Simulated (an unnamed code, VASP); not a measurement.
One calculation of HPtBr3, two programs

```
H Pt Br
1.0
     4.58865    0.00000    0.00000
     0.00000    4.58865    0.00000
     0.00000    0.00000    4.58865
H Pt Br
1 1 3
Direct
  0.00000 0.00000 0.00000
  0.50000 0.50000 0.50000
  0.50000 0.00000 0.00000
  0.00000 0.50000 0.00000
  0.00000 0.00000 0.50000
```

Change from the starting cell: species swapped into the EuHfO3 type (Pm-3m, No. 221).

Alike in both runs: functional PBE; k mesh 8 × 8 × 8; occupations gaussian, width 0.1 eV; no spin polarisation.

The unnamed code relaxed the structure, and its values are those at the end. VASP's run is a single point on that final structure, the one shown.

```csv
,VASP,unnamed code
version,VASP 6.6.1,unnamed code
potentials or method,"VASP PAW PBE potentials, release 64 (H, Pt, Br)","scalar-relativistic, plane waves, PAW"
plane-wave cutoff (eV),520,420
valence electrons in the cell,32,40
```

```tsv
	VASP	unnamed code	unnamed code less VASP
gap on the k mesh at the Fermi level (eV)	none	none	-
pressure (GPa)	0.0	0.0	+0.03
```

A gap of «none» marks a metal or a gap that the smearing closes. The two sets of potentials don't hold the same shells in valence.

Spin-orbit coupling is left out, which matters for the levels of Pt.

Cost of the runs:

|  | unnamed code | VASP |
| --- | --- | --- |
| wall time | 28 s | not given |
| run on | 1 thread | 1 core |
| processor | Intel Xeon Platinum 8259CL (Skylake/Cascade Lake) | Intel Xeon Platinum 8488C (Sapphire Rapids) |
| launch command | `dft run input.yaml --threads 1 --pin off --max-ram 2048MiB --backend cpu --events-out ev --progress --plain --runs-dir out` | `mpirun -np 1 vasp_std > vasp.out` |

Each time is that of a single run on a host shared with other jobs, which can slow it. The unnamed code's time covers its whole relaxation, of 4 steps. The unnamed code was a development build.
